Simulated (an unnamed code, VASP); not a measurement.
# Cross-check of GeCl2 (1T-GeCl2, 1 layer) between VASP and the unnamed code, part 2 of 2

Wanted: the spread between two codes on one cell, functional and k mesh. Of the first pair: The structure shown is the start of the unnamed-code relaxation below; VASP solves that cell, so the two are compared at the walk's first step.

VASP 6.6.1 and the unnamed code.

So far: The structure; the unnamed code: relaxation, PBE; VASP: single point, PBE, start cell, pair 1.

### 3. VASP: single point, PBE, start cell, pair 1 (continued)

Level of this step: PBE; plane waves and PAW (Cl, Ge_d) (VASP).

Numbers of over 12 decimals in the logs are rounded to 6 here.

OUTCAR, selected parts (step 3):

```text
ion  position               nearest neighbor table
   1  0.667  0.333  0.434-   3 2.18   3 2.18   3 2.18
   2  0.333  0.667  0.566-   3 2.18   3 2.18   3 2.18
   3  0.000  0.000  0.500-   1 2.18   1 2.18   1 2.18   2 2.18   2 2.18   2 2.18

  LATTYP: Found a hexagonal cell.
 ALAT       =     3.0385400000
 C/A-ratio  =     6.4466161380

 Subroutine GETGRP returns: Found 12 space group operations
 (whereof 12 operations were pure point group operations)

The static configuration has the point symmetry D_3d.

 Found     19 irreducible k-points:

   k-points           NKPTS =     19   k-points in BZ     NKDIM =     19   number of bands    NBANDS=     20

   dimension x,y,z NGX =    20 NGY =   20 NGZ =  140
   dimension x,y,z NGXF=    40 NGYF=   40 NGZF=  280

   ENCUT  =  410.0 eV  30.13 Ry    5.49 a.u.   5.02  5.02 32.34*2*pi/ulx,y,z

   NELECT =      28.0000    total number of electrons

 k-points in reciprocal lattice and weights: Automatic mesh
   0.00000000  0.00000000  0.00000000       0.007
   0.08333333 -0.00000000  0.00000000       0.042
   0.16666667 -0.00000000  0.00000000       0.042
   0.25000000  0.00000000  0.00000000       0.042
   0.33333333 -0.00000000  0.00000000       0.042
   0.41666667 -0.00000000  0.00000000       0.042
   0.50000000  0.00000000  0.00000000       0.021
   0.08333333  0.08333333  0.00000000       0.042
   0.16666667  0.08333333  0.00000000       0.083
[...]
0.33333333  0.25000000  0.00000000       0.083
   0.33333333  0.33333333  0.00000000       0.014

 dipolmoment           0.000000      0.000000      0.000003 electrons x Angstroem

 average (electrostatic) potential at core
       1 -98.3169       2 -98.3168       3 -80.0643

 E-fermi :   1.8184

 k-point     1 :       0.0000    0.0000    0.0000
  band No.  band energies     occupation
    ...
     10      -4.6581      2.00000
     11      -4.6581      2.00000
     12      -4.4710      2.00000
     13      -4.4710      2.00000
     14       0.9849      2.00000
     15       2.1649      0.00195
     16       3.1688      0.00000
     17       3.1991      0.00000
     18       3.6755      0.00000
     19       3.6755      0.00000
    ...

 k-point     2 :       0.0833   -0.0000    0.0000
  band No.  band energies     occupation
    ...
     10      -5.5069      2.00000
     11      -5.0455      2.00000
     12      -4.8207      2.00000
     13      -4.3334      2.00000
     14       1.2544      1.99997
     15       2.6227      0.00000
     16       3.0363      0.00000
     17       3.3035      0.00000
     18       3.7623      0.00000
     19       3.9248      0.00000
    ...

 k-point     3 :       0.1667   -0.0000    0.0000
  band No.  band energies     occupation
    ...
     10      -5.9883      2.00000
     11      -5.8685      2.00000
     12      -5.6448      2.00000
     13      -4.3675      2.00000
     14       1.1226      2.00000
     15       2.7461      0.00000
     16       3.4831      0.00000
     17       3.8706      0.00000
     18       4.3402      0.00000
     19       4.4848      0.00000
    ...

  Total       25.7144137     25.7144170     19.2045867     -0.0000000     -0.0000000      0.0000000
  in kB      263.0448870    263.0449209    196.4527906     -0.0000000     -0.0000000      0.0000000
  external PRESSURE =     240.8475329 kB  Pullay stress =       0.0000000 kB

  energy-cutoff  :      410.00
  volume of cell :      156.62
      direct lattice vectors                 reciprocal lattice vectors
     3.038540000  0.000000000  0.000000000     0.329105426  0.190009094  0.000000000
    -1.519270000  2.631453000  0.000000000     0.000000000  0.380018188  0.000000000
     0.000000000  0.000000000 19.588301000     0.000000000  0.000000000  0.051050880

 POSITION                                       TOTAL-FORCE (eV/Angst)
 -----------------------------------------------------------------------------------
      1.51927      0.87715      8.50000        -0.000000     -0.000000     -7.455785
     -0.00000      1.75430     11.08830         0.000000      0.000000      7.455785
      0.00000      0.00000      9.79415         0.000000      0.000000      0.000000
 -----------------------------------------------------------------------------------
    total drift:                                0.000000     -0.000000      0.000781

  FREE ENERGIE OF THE ION-ELECTRON SYSTEM (eV)
  ---------------------------------------------------
  free  energy   TOTEN  =        -3.8888827708 eV

  energy  without entropy=       -3.8888705281  energy(sigma->0) =       -3.88887665

 vacuum level on the upper side and lower side of the slab         3.799         3.799

 total charge
# of ion       s       p       d       tot
------------------------------------------
    1        1.627   3.616   0.000   5.243
    2        1.627   3.616   0.000   5.243
    3        1.486   1.139  10.328  12.953
--------------------------------------------------
tot          4.740   8.371  10.328  23.439

[... 3 further parts left out ...]
```

The gap is read on the k-mesh alone, so it is an upper bound where the band edges lie off the mesh.

### 4. Side by side

Known differences besides the potentials themselves: the cutoff is 420 eV in the unnamed code and 410 eV in VASP. Total energies have different zeros and are not compared.

Forces (eV/Å; atoms numbered as in POSCAR):

```tsv
atom	unnamed code x, y, z	VASP x, y, z
Cl1	0.000, 0.000, -7.425	0.000, 0.000, -7.456
Cl2	0.000, 0.000, 7.425	0.000, 0.000, 7.456
Ge3	0.000, 0.000, 0.000	0.000, 0.000, 0.000
```

The forces differ by 14 meV/Å r.m.s., which is 0.4 % of the r.m.s. force of 3.515 eV/Å (both taken over all components). Where the cell holds vacuum, a pressure given here is an average over it and none of the material.

### 5. The unnamed code: relaxation, PBE

This run makes the geometry at which the two programs are then compared.

The structure compared here is the end of the unnamed-code relaxation.

This is the run of step 2 again, met here at its other cell.

### 6. VASP: single point, PBE, cell relaxed in part, pair 2

The same cell, functional, mesh and smearing now go to VASP, with its own data sets.

INCAR

```
SYSTEM = GeCl2
PREC = Accurate
ENCUT = 500
EDIFF = 1E-06
NELM = 120
ISMEAR = -1
SIGMA = 0.05
LREAL = .FALSE.
ALGO = Normal
GGA = PE
NBANDS = 20
LORBIT = 11
LWAVE = .FALSE.
LCHARG = .FALSE.
ISIF = 2
LDIPOL = .TRUE.
IDIPOL = 3
DIPOL = 0.5 0.5 0.5
LVHAR = .TRUE.
LASPH = .TRUE.
GGA_COMPAT = .FALSE.
EFERMI = MIDGAP
NELMDL = -8
```

POSCAR

```
GeCl2
1.0
    3.9385604096      0.0000000000      0.0000000000
   -1.9692802048      3.4108933691      0.0000000000
    0.0000000000      0.0000000000     19.5883005154
Cl Ge
2 1
Direct
    0.6666666667      0.3333333333      0.4249192358
    0.3333333333      0.6666666667      0.5750807435
    0.0000000000      0.0000000000      0.5000000208
```

KPOINTS

```
Automatic mesh
0
Gamma
12 12 1
0 0 0
```

PAW data sets: Cl and Ge_d (PBE family, release 64).

The run is started by

```sh
$ mpirun -np 1 vasp_std
```

Log:

```text
[... set-up lines as in an earlier step ...]
 entering main loop
       N       E                     dE             d eps       ncg     rms          rms(c)
DAV:   1     0.231447793726E+03    0.23145E+03   -0.12037E+04   808   0.133E+03
DAV:   2     0.283926268668E+02   -0.20306E+03   -0.19596E+03  1012   0.286E+02
DAV:   3    -0.953033899098E+01   -0.37923E+02   -0.36935E+02  1028   0.128E+02
DAV:   4    -0.108695505022E+02   -0.13392E+01   -0.13344E+01   936   0.303E+01
[...]
DAV:  19    -0.104814319127E+02   -0.15880E-04   -0.19403E-06   848   0.714E-03    0.718E-04
DAV:  20    -0.104814370494E+02   -0.51367E-05   -0.65407E-07   768   0.408E-03    0.156E-03
DAV:  21    -0.104814371202E+02   -0.70836E-07   -0.22562E-08   556   0.108E-03
   1 F= -.10481437E+02 E0= -.10481437E+02  d E =-.119471E-11
```

Hardware: 1 MPI rank of Intel Xeon Platinum 8488C (Sapphire Rapids), shared host.

Parts of OUTCAR (step 6):

```text
  Total       -0.0369034     -0.0369034     -0.0336374      0.0000000     -0.0000000      0.0000000
  in kB       -0.2246855     -0.2246855     -0.2048004      0.0000000     -0.0000000      0.0000000
  external PRESSURE =      -0.2180571 kB  Pullay stress =       0.0000000 kB

 POSITION                                       TOTAL-FORCE (eV/Angst)
 -----------------------------------------------------------------------------------
      1.96928      1.13696      8.32345         0.000000     -0.000000     -0.003697
     -0.00000      2.27393     11.26485        -0.000000      0.000000      0.003697
      0.00000      0.00000      9.79415        -0.000000      0.000000      0.000000
 -----------------------------------------------------------------------------------
    total drift:                                0.000000      0.000000      0.000117

  FREE ENERGIE OF THE ION-ELECTRON SYSTEM (eV)
  ---------------------------------------------------
  free  energy   TOTEN  =       -10.4814371202 eV

  energy  without entropy=      -10.4814371202  energy(sigma->0) =      -10.48143712

[... 1 part as in an earlier step ...]

[... 2 further parts left out ...]
[key lines of the parts left out:]
E-fermi :  -3.2989
```

### 7. Differences

What differs besides the data sets and the points named for the pairs above, as far as they apply: the cutoff is 420 eV in the unnamed code and 500 eV in VASP; the unnamed code's pressure holds a Pulay correction, VASP's none. Total energies have different zeros and are not compared.

The two programs side by side:

```tsv
quantity	unnamed code	VASP	difference
pressure (GPa)	0.00	-0.02	+0.02
gap on the k mesh (eV)	2.618	2.620	-0.003
```

The largest component of a force difference here is 3 meV/Å. A gap on the mesh is an upper bound, since the band edges may lie between its points. Where the cell holds vacuum, a pressure given here is an average over it and none of the material.

### 8. Results

| Property | Result |
| --- | --- |
| r.m.s. force difference (single point, PBE, start cell, pair 1) | 0.41 % of the r.m.s. force |
| difference in gap on the k mesh (single point, PBE, cell relaxed in part, pair 2) | -0.0027 eV |

What this shows: The r.m.s. force difference is 0.41 % of the r.m.s. force (single point, PBE, start cell, pair 1), within the 3 % picked in this series as the mark of a large difference. How closely two codes agree says nothing of how well the functional describes the real material.

[Lines on the potential files, build, host, timing and source positions are cut from VASP's logs without a mark.]

[Logs are printed without paths, hosts, clocks, repeated set-up lines and the standing remarks that a program may print on its own settings, such as how far it seeks lower states.]

[Hosts, paths, dates, database ids (printed as entryN), source tags and the programs' standing remarks are cut or masked in the printed files.]

[VASP runs that did not converge can be left out without a line of their own.]
